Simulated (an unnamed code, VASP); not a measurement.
## Te2Pd in two plane-wave programs

One calculation is typed for both programs; each brings its own data sets. How far apart do they land? The cell is taken from a series of runs on this material, whose earlier steps may have relaxed, scaled, displaced or heated it; both programs get it as it stands.

Calculated with the unnamed code; plane waves, with VASP 6.6.1 beside it; LDA.

## (1) Starting point

The cell holds 3 atoms: 1 Pd and 2 Te. Cell: a = 3.863 Å, b = 3.779 Å, c = 31.000 Å, α = 90.0°, β = 90.0°, γ = 120.7°. Vacuum lies along c.

Structure file:

```xyz
3
Lattice="3.8629 0.0000 0.0000 -1.9314 3.2479 0.0000 0.0000 0.0000 31.0000" Properties=species:S:1:pos:R:3
Pd    0.0000    2.1402   10.0000
Te    1.9314    1.0952   11.5132
Te    1.9314    1.0952    8.4868
```

## (2) VASP: zone-centre phonons, LDA

Second derivatives magnify differences that forces hide, and they need a tight electronic threshold.

Lines of VASP's logs that name or quote its potential files are left out.

Contents of INCAR:

```
SYSTEM = Te2Pd
PREC = Accurate
ENCUT = 500
EDIFF = 1E-08
NELM = 120
ISMEAR = 1
SIGMA = 0.2
LREAL = .FALSE.
ALGO = Normal
GGA = PW92
NBANDS = 17
LASPH = .TRUE.
LORBIT = 11
LWAVE = .FALSE.
LCHARG = .FALSE.
ISIF = 2
IBRION = 8
GGA_COMPAT = .FALSE.
NELMDL = -8
KPAR = 2
```

Contents of POSCAR:

```
Te2Pd
1.0
    3.8628906130      0.0000000000      0.0000000000
   -1.9314453065      3.2479236921      0.0000000000
    0.0000000000      0.0000000000     31.0000000000
Pd Te
1 2
Direct
    0.3294730135      0.6589460269      0.3225806452
    0.6685968266      0.3371936532      0.3713920217
    0.6685968266      0.3371936532      0.2737692688
```

Contents of KPOINTS:

```
Automatic mesh
0
Gamma
15 15 1
0 0 0
```

PAW data sets: Pd and Te (LDA family, release 64).

Launch:

```bash
mpirun -np 2 vasp_std
```

Numbers of over 12 decimals in the logs are rounded to 6 here.

Log:

```text
[banner, memory and clock lines left out]
running    2 mpi-ranks, on    1 nodes
 distrk:  each k-point on    1 cores,    2 groups
 distr:  one band on    1 cores,    1 groups

 POSCAR found type information on POSCAR PdTe
 POSCAR found :  2 types and       3 ions
|                                                                             |
|               ----> ADVICE to this user running VASP <----                  |
|                                                                             |
|     You enforced a specific xc type in the INCAR file but a different       |
|     [... a line on the potential file left out ...]
|     I HOPE YOU KNOW WHAT YOU ARE DOING!                                     |
|                                                                             |

 LDA part: xc-table for (Slater(with rela. corr.)+PW92), standard interpolation
 POSCAR, INCAR and KPOINTS ok, starting setup
 FFT: planning ... GRIDC
 FFT: planning ... GRID_SOFT
 FFT: planning ... GRID
 WAVECAR not read
 entering main loop
       N       E                     dE             d eps       ncg     rms          rms(c)
DAV:   1     0.157780001051E+03    0.15778E+03   -0.64837E+03  2176   0.864E+02
DAV:   2     0.178037891178E+00   -0.15760E+03   -0.14914E+03  3395   0.158E+02
DAV:   3    -0.141697924046E+02   -0.14348E+02   -0.14241E+02  2584   0.582E+01
DAV:   4    -0.144967407338E+02   -0.32695E+00   -0.32638E+00  3449   0.995E+00
DAV:   5    -0.145006163219E+02   -0.38756E-02   -0.38753E-02  3440   0.106E+00
DAV:   6    -0.145006970451E+02   -0.80723E-04   -0.80723E-04  3552   0.101E-01
DAV:   7    -0.145006995307E+02   -0.24857E-05   -0.24856E-05  3470   0.166E-02
DAV:   8    -0.145006996084E+02   -0.77703E-07   -0.77291E-07  3559   0.217E-03    0.126E+01
DAV:   9    -0.142872822289E+02    0.21342E+00   -0.60069E-01  2595   0.733E+00    0.714E+00
DAV:  10    -0.143137170586E+02   -0.26435E-01   -0.90851E-01  2655   0.940E+00    0.247E+00
DAV:  11    -0.141946034987E+02    0.11911E+00   -0.50042E-01  2456   0.726E+00    0.496E-01
DAV:  12    -0.141962932878E+02   -0.16898E-02   -0.29763E-02  2846   0.101E+00    0.445E-01
DAV:  13    -0.141953624600E+02    0.93083E-03   -0.32145E-03  2786   0.561E-01    0.128E-01
DAV:  14    -0.141955232080E+02   -0.16075E-03   -0.31935E-04  2593   0.113E-01    0.885E-02
[...]
DAV:  25    -0.141962544329E+02   -0.29175E-06   -0.54557E-09  2340   0.310E-04    0.504E-04
DAV:  26    -0.141962552175E+02   -0.78453E-06   -0.31814E-08  2301   0.147E-03    0.700E-04
DAV:  27    -0.141962553650E+02   -0.14752E-06   -0.37797E-09  2306   0.675E-04    0.438E-04
DAV:  28    -0.141962556104E+02   -0.24540E-06   -0.44320E-09  2198   0.365E-04    0.121E-04
DAV:  29    -0.141962556918E+02   -0.81441E-07   -0.65666E-10  2289   0.241E-04    0.225E-04
DAV:  30    -0.141962557603E+02   -0.68519E-07    0.18466E-10  2064   0.914E-05    0.147E-04
DAV:  31    -0.141962557774E+02   -0.17026E-07    0.41923E-10  2132   0.909E-05    0.412E-05
DAV:  32    -0.141962557857E+02   -0.83714E-08    0.45740E-10  1782   0.725E-05
   1 F= -.14196256E+02 E0= -.14193141E+02  d E =-.934520E-02
 Linear response reoptimize wavefunctions to high precision
DAV:   1    -0.141962557896E+02   -0.38565E-08    0.54393E-10  2035   0.286E-05
DAV:   2    -0.141962557896E+02    0.90949E-12    0.56314E-10  2199   0.646E-06
 Linear response DOF=           6
 Linear response progress:
  Degree of freedom:   1/  6
       N       E                     dE             d eps       ncg     rms          rms(c)
RMM:   1    -0.261597964180E+00   -0.26160E+00   -0.28311E-01  6864   0.340E+00
RMM:   2    -0.257145763072E+00    0.44522E-02   -0.66010E-03  5855   0.499E-01    0.152E-01
RMM:   3    -0.257383691238E+00   -0.23793E-03   -0.17859E-04  5848   0.932E-02    0.925E-02
RMM:   4    -0.257964236291E+00   -0.58055E-03   -0.27851E-04  6145   0.970E-02    0.165E-02
RMM:   5    -0.257899466307E+00    0.64770E-04   -0.72814E-06  6173   0.193E-02    0.983E-03
RMM:   6    -0.257845774003E+00    0.53692E-04   -0.51205E-06  6423   0.127E-02    0.166E-03
RMM:   7    -0.257851789772E+00   -0.60158E-05   -0.60954E-07  6508   0.469E-03    0.119E-03
RMM:   8    -0.257843468703E+00    0.83211E-05    0.89592E-08  6596   0.101E-03    0.237E-04
RMM:   9    -0.257842380148E+00    0.10886E-05    0.93824E-08  6789   0.401E-04    0.968E-05
RMM:  10    -0.257842566820E+00   -0.18667E-06   -0.13564E-07  6834   0.152E-04    0.591E-05
RMM:  11    -0.257842503637E+00    0.63183E-07    0.36631E-09  6717   0.649E-05    0.167E-05
RMM:  12    -0.257842583618E+00   -0.79980E-07   -0.50463E-08  6966   0.244E-05    0.728E-06
RMM:  13    -0.257842657885E+00   -0.74267E-07   -0.21181E-09  6837   0.143E-05    0.171E-06
RMM:  14    -0.257842653393E+00    0.44918E-08   -0.81005E-09  6480   0.729E-06    0.107E-06
 first order change of Fermi-energy   0.34022E-03
 force on displaced ion       1 direction 1 :  -6.923  -0.011   0.000
 Linear response progress:
  Degree of freedom:   2/  6
       N       E                     dE             d eps       ncg     rms          rms(c)
RMM:   1    -0.260915969906E+00   -0.26092E+00   -0.27959E-01  3911   0.340E+00
RMM:   2    -0.257170111207E+00    0.37459E-02   -0.64391E-03  3310   0.492E-01    0.153E-01
RMM:   3    -0.257391190158E+00   -0.22108E-03   -0.18498E-04  3340   0.949E-02    0.922E-02
[...]
RMM:   6    -0.257863493170E+00    0.44442E-04   -0.53199E-06  3665   0.145E-02    0.603E-03
RMM:   7    -0.257846866557E+00    0.16627E-04   -0.11595E-06  3697   0.627E-03    0.100E-03
RMM:   8    -0.257839825505E+00    0.70411E-05   -0.84056E-08  3778   0.173E-03    0.467E-04
RMM:   9    -0.257837041575E+00    0.27839E-05   -0.31991E-09  3869   0.323E-04    0.168E-04
RMM:  10    -0.257836173307E+00    0.86827E-06   -0.23212E-09  3834   0.263E-04    0.643E-05
RMM:  11    -0.257836435974E+00   -0.26267E-06   -0.20954E-09  3830   0.111E-04    0.275E-05
RMM:  12    -0.257836437926E+00   -0.19527E-08   -0.32912E-09  3920   0.528E-05    0.202E-05
 first order change of Fermi-energy   0.45821E-01
 force on displaced ion       1 direction 2 :  -0.000  -6.630  -0.000
 Linear response progress:
  Degree of freedom:   3/  6
       N       E                     dE             d eps       ncg     rms          rms(c)
RMM:   1    -0.281890361673E+00   -0.28189E+00   -0.27049E-01  4030   0.335E+00
RMM:   2    -0.277062952578E+00    0.48274E-02   -0.65464E-03  3324   0.524E-01    0.170E-01
RMM:   3    -0.277252808014E+00   -0.18986E-03   -0.17778E-04  3369   0.981E-02    0.980E-02
RMM:   4    -0.277682097731E+00   -0.42929E-03   -0.10666E-04  3600   0.597E-02    0.182E-02
RMM:   5    -0.277720854917E+00   -0.38757E-04   -0.16255E-05  3828   0.180E-02    0.715E-03
RMM:   6    -0.277708115071E+00    0.12740E-04   -0.22968E-06  3756   0.721E-03    0.440E-03
RMM:   7    -0.277683142828E+00    0.24972E-04   -0.14058E-06  3802   0.688E-03    0.146E-03
RMM:   8    -0.277690806057E+00   -0.76632E-05   -0.36602E-07  3770   0.317E-03    0.734E-04
RMM:   9    -0.277688806648E+00    0.19994E-05   -0.38087E-08  3869   0.870E-04    0.364E-04
RMM:  10    -0.277686869445E+00    0.19372E-05    0.38490E-09  3844   0.502E-04    0.102E-04
RMM:  11    -0.277687314011E+00   -0.44457E-06   -0.36564E-10  3806   0.162E-04    0.411E-05
RMM:  12    -0.277687391915E+00   -0.77904E-07   -0.12087E-08  3983   0.564E-05    0.288E-05
RMM:  13    -0.277687444938E+00   -0.53023E-07    0.10239E-08  3976   0.482E-05    0.993E-06
RMM:  14    -0.277687424339E+00    0.20599E-07   -0.21157E-09  4031   0.254E-05    0.547E-06
RMM:  15    -0.277687427078E+00   -0.27394E-08    0.60330E-09  4099   0.325E-05    0.648E-06
 first order change of Fermi-energy   0.38857E-03
 force on displaced ion       1 direction 3 :  -0.000   0.001  -6.497
 Linear response progress:
  Degree of freedom:   4/  6
       N       E                     dE             d eps       ncg     rms          rms(c)
RMM:   1    -0.420537210513E-01   -0.42054E-01    0.26295E-02  9421   0.106E+00
RMM:   2    -0.412929899338E-01    0.76073E-03   -0.17785E-03  6207   0.235E-01    0.717E-02
RMM:   3    -0.412092609991E-01    0.83729E-04   -0.10070E-04  6169   0.592E-02    0.431E-02
RMM:   4    -0.411344686052E-01    0.74792E-04   -0.15829E-05  6646   0.218E-02    0.172E-02
RMM:   5    -0.411031397283E-01    0.31329E-04   -0.19984E-06  6754   0.769E-03    0.375E-03
RMM:   6    -0.411018516717E-01    0.12881E-05   -0.98724E-08  6909   0.320E-03    0.167E-03
RMM:   7    -0.411014139307E-01    0.43774E-06   -0.24747E-07  6936   0.865E-04    0.100E-03
RMM:   8    -0.411011537174E-01    0.26021E-06   -0.23916E-07  6948   0.255E-04    0.656E-04
RMM:   9    -0.411008056237E-01    0.34809E-06   -0.48780E-08  6846   0.295E-04    0.724E-05
RMM:  10    -0.411007359749E-01    0.69649E-07   -0.48953E-08  7049   0.699E-05    0.274E-05
RMM:  11    -0.411007295986E-01    0.63762E-08   -0.12731E-09  6928   0.306E-05    0.135E-05
 first order change of Fermi-energy  -0.29784E-03
 force on displaced ion       2 direction 1 :  -4.011  -0.002   0.003
 Linear response progress:
  Degree of freedom:   5/  6
       N       E                     dE             d eps       ncg     rms          rms(c)
RMM:   1    -0.414264041465E-01   -0.41426E-01    0.23258E-02  5288   0.105E+00
RMM:   2    -0.406327850410E-01    0.79362E-03   -0.16925E-03  3496   0.231E-01    0.690E-02
RMM:   3    -0.405521716078E-01    0.80613E-04   -0.91599E-05  3501   0.576E-02    0.410E-02
RMM:   4    -0.404768529955E-01    0.75319E-04   -0.14176E-05  3775   0.220E-02    0.172E-02
RMM:   5    -0.404457261090E-01    0.31127E-04   -0.64389E-06  3840   0.144E-02    0.730E-03
RMM:   6    -0.404404700941E-01    0.52560E-05   -0.25055E-06  3840   0.854E-03    0.273E-03
RMM:   7    -0.404397428034E-01    0.72729E-06   -0.17324E-07  3890   0.206E-03    0.922E-04
RMM:   8    -0.404393785493E-01    0.36425E-06    0.79447E-09  3923   0.544E-04    0.486E-04
RMM:   9    -0.404391303943E-01    0.24816E-06   -0.86186E-09  3894   0.312E-04    0.239E-04
RMM:  10    -0.404389437942E-01    0.18660E-06    0.30937E-09  3883   0.210E-04    0.446E-05
RMM:  11    -0.404389006972E-01    0.43097E-07    0.27604E-09  3951   0.475E-05    0.211E-05
RMM:  12    -0.404388900925E-01    0.10605E-07   -0.12271E-09  3879   0.488E-05    0.174E-05
RMM:  13    -0.404389003439E-01   -0.10251E-07    0.46471E-09  3979   0.235E-05    0.891E-06
RMM:  14    -0.404389004363E-01   -0.92390E-10    0.36698E-09  3974   0.306E-05    0.402E-06
 first order change of Fermi-energy  -0.21547E-01
 force on displaced ion       2 direction 2 :   0.000  -3.854  -0.060
 Linear response progress:
  Degree of freedom:   6/  6
       N       E                     dE             d eps       ncg     rms          rms(c)
RMM:   1    -0.790067746279E-01   -0.79007E-01    0.35418E-02  5048   0.104E+00
RMM:   2    -0.784749737786E-01    0.53180E-03   -0.16896E-03  3596   0.238E-01    0.183E-01
RMM:   3    -0.783830254660E-01    0.91948E-04   -0.20916E-04  3789   0.872E-02    0.112E-01
RMM:   4    -0.783854822589E-01   -0.24568E-05   -0.26570E-04  3914   0.873E-02    0.651E-02
RMM:   5    -0.783046362195E-01    0.80846E-04   -0.10771E-04  3801   0.581E-02    0.140E-02
RMM:   6    -0.782999987935E-01    0.46374E-05   -0.31958E-06  3849   0.121E-02    0.889E-03
RMM:   7    -0.782916057162E-01    0.83931E-05   -0.11281E-06  3825   0.504E-03    0.153E-03
RMM:   8    -0.782926419818E-01   -0.10363E-05    0.38905E-09  3897   0.156E-03    0.917E-04
RMM:   9    -0.782926214749E-01    0.20507E-07   -0.31770E-08  3892   0.977E-04    0.597E-04
RMM:  10    -0.782924804111E-01    0.14106E-06    0.59595E-09  3889   0.270E-04    0.233E-04
RMM:  11    -0.782924867924E-01   -0.63813E-08    0.79741E-09  3924   0.193E-04    0.155E-04
 first order change of Fermi-energy  -0.13075E+01
 force on displaced ion       2 direction 3 :   0.000  -0.070  -6.614
 Linear response finished
```

From OUTCAR (step 2):

```text
ion  position               nearest neighbor table
   1  0.329  0.659  0.323-   3 2.67   3 2.67   2 2.67   2 2.67   3 2.67   2 2.67
   2  0.669  0.337  0.371-   1 2.67   1 2.67   1 2.67   3 3.03
   3  0.669  0.337  0.274-   1 2.67   1 2.67   1 2.67   2 3.03

  LATTYP: Found a base centered orthorhombic cell.
 ALAT       =     3.8628906130
 B/A-ratio  =     1.6816027258
 C/A-ratio  =     8.0250783948

 Subroutine GETGRP returns: Found  4 space group operations
 (whereof  2 operations were pure point group operations)

The static configuration has the point symmetry C_1h.
 The point group associated with its full space group is C_2v.

 Found     64 irreducible k-points:

   k-points           NKPTS =     64   k-points in BZ     NKDIM =     64   number of bands    NBANDS=     17

   dimension x,y,z NGX =    28 NGY =   28 NGZ =  240
   dimension x,y,z NGXF=    56 NGYF=   56 NGZF=  480

   ENCUT  =  500.0 eV  36.75 Ry    6.06 a.u.   7.04  6.89 56.52*2*pi/ulx,y,z

   NELECT =      22.0000    total number of electrons

 k-points in reciprocal lattice and weights: Automatic mesh
   0.00000000  0.00000000  0.00000000       0.004
   0.06666667  0.00000000  0.00000000       0.018
   0.13333333  0.00000000  0.00000000       0.018
   0.20000000  0.00000000  0.00000000       0.018
   0.26666667  0.00000000  0.00000000       0.018
   0.33333333  0.00000000  0.00000000       0.018
   0.40000000  0.00000000  0.00000000       0.018
   0.46666667  0.00000000  0.00000000       0.018
   0.00000000  0.06666667  0.00000000       0.009
[...]
0.00000000  0.46666667  0.00000000       0.009
   0.06666667  0.46666667  0.00000000       0.009

 average (electrostatic) potential at core
       1 -83.5765       2 -97.9445       3 -97.9445

  Total       -0.4026647     -0.0020834      0.0803784      0.0000000      0.0000000      0.0000000
  in kB       -1.6587244     -0.0085824      0.3311081      0.0000000      0.0000000      0.0000000
  external PRESSURE =      -0.4453996 kB  Pullay stress =       0.0000000 kB

  energy-cutoff  :      500.00
  volume of cell :      388.94
      direct lattice vectors                 reciprocal lattice vectors
     3.862890613  0.000000000  0.000000000     0.258873497  0.153944503  0.000000000
    -1.931445306  3.247923692  0.000000000     0.000000000  0.307889007  0.000000000
     0.000000000  0.000000000 31.000000000     0.000000000  0.000000000  0.032258065

 POSITION                                       TOTAL-FORCE (eV/Angst)
 -----------------------------------------------------------------------------------
      0.00000      2.14021     10.00000        -0.000000     -0.001399     -0.000000
      1.93145      1.09518     11.51315         0.000000      0.000700      0.028447
      1.93145      1.09518      8.48685         0.000000      0.000700     -0.028447
 -----------------------------------------------------------------------------------
    total drift:                                0.000000      0.000869      0.000016

 Eigenvectors and eigenvalues of the dynamical matrix
 ----------------------------------------------------

   1 f  =    4.744795 THz    29.812427 2PiTHz  158.269328 cm-1    19.622887 meV
             X         Y         Z           dx          dy          dz
      0.000000  2.140206 10.000000    -0.840365   -0.000000   -0.000000
      1.931445  1.095179 11.513153     0.383266    0.000000    0.000000
      1.931445  1.095179  8.486847     0.383266    0.000000   -0.000000

   2 f  =    4.673347 THz    29.363507 2PiTHz  155.886084 cm-1    19.327402 meV
             X         Y         Z           dx          dy          dz
      0.000000  2.140206 10.000000    -0.000000    0.799720    0.000000
      1.931445  1.095179 11.513153     0.000000   -0.364593   -0.217477
      1.931445  1.095179  8.486847     0.000000   -0.364593    0.217477

   3 f  =    4.598237 THz    28.891576 2PiTHz  153.380683 cm-1    19.016772 meV
             X         Y         Z           dx          dy          dz
      0.000000  2.140206 10.000000     0.000000    0.000000   -0.839864
      1.931445  1.095179 11.513153    -0.000000   -0.022825    0.383136
      1.931445  1.095179  8.486847    -0.000000    0.022825    0.383136

   4 f  =    4.340763 THz    27.273821 2PiTHz  144.792285 cm-1    17.951947 meV
             X         Y         Z           dx          dy          dz
      0.000000  2.140206 10.000000     0.000000    0.258401    0.000000
      1.931445  1.095179 11.513153    -0.000000   -0.117943    0.672833
      1.931445  1.095179  8.486847     0.000000   -0.117943   -0.672833

   5 f  =    2.958504 THz    18.588830 2PiTHz   98.685076 cm-1    12.235384 meV
             X         Y         Z           dx          dy          dz
      0.000000  2.140206 10.000000    -0.000000   -0.000000    0.000000
      1.931445  1.095179 11.513153     0.707107   -0.000000    0.000000
      1.931445  1.095179  8.486847    -0.707107    0.000000   -0.000000

   6 f  =    2.901837 THz    18.232780 2PiTHz   96.794867 cm-1    12.001029 meV
             X         Y         Z           dx          dy          dz
      0.000000  2.140206 10.000000     0.000000   -0.000000   -0.027123
      1.931445  1.095179 11.513153     0.000000    0.706738    0.012375
      1.931445  1.095179  8.486847    -0.000000   -0.706738    0.012375

   7 f/i=    0.001988 THz     0.012494 2PiTHz    0.066327 cm-1     0.008223 meV
             X         Y         Z           dx          dy          dz
      0.000000  2.140206 10.000000    -0.000000    0.000000   -0.542119
      1.931445  1.095179 11.513153    -0.000000    0.000001   -0.594183
      1.931445  1.095179  8.486847    -0.000000   -0.000001   -0.594183

   8 f/i=    0.002606 THz     0.016375 2PiTHz    0.086933 cm-1     0.010778 meV
             X         Y         Z           dx          dy          dz
      0.000000  2.140206 10.000000     0.542021    0.000000   -0.000000
      1.931445  1.095179 11.513153     0.594228    0.000000   -0.000000
      1.931445  1.095179  8.486847     0.594228    0.000000   -0.000000

   9 f/i=    0.003208 THz     0.020159 2PiTHz    0.107023 cm-1     0.013269 meV
             X         Y         Z           dx          dy          dz
      0.000000  2.140206 10.000000     0.000000   -0.541920   -0.000000
      1.931445  1.095179 11.513153     0.000000   -0.594274   -0.000110
      1.931445  1.095179  8.486847     0.000000   -0.594274    0.000110

 ELASTIC MODULI CONTR FROM IONIC RELAXATION (kBar)
 Direction    XX          YY          ZZ          XY          YZ          ZX
 --------------------------------------------------------------------------------
 XX        -200.2339   -100.1815   -170.5641      0.0000      0.0000      0.0000
 YY        -100.1815   -159.3460   -153.5084     -0.0000      0.0000      0.0000
 ZZ        -170.5641   -153.5084   -187.8397     -0.0000      0.0000      0.0000
 XY           0.0000     -0.0000     -0.0000    -43.4927      0.0000      0.0000
 YZ           0.0000      0.0000      0.0000      0.0000    -81.1388      0.0000
 ZX           0.0000      0.0000      0.0000      0.0000      0.0000    -72.2061
 --------------------------------------------------------------------------------
```

(Part 1 of 2 ends here.)

[Lines on the potential files, build, host, timing and source positions are cut from VASP's logs without a mark.]

[Logs are printed without paths, hosts, clocks, repeated set-up lines and the standing remarks that a program may print on its own settings, such as how far it seeks lower states.]

[Hosts, paths, dates, database ids (printed as entryN), source tags and the programs' standing remarks are cut or masked in the printed files.]

[VASP runs that did not converge can be left out without a line of their own.]
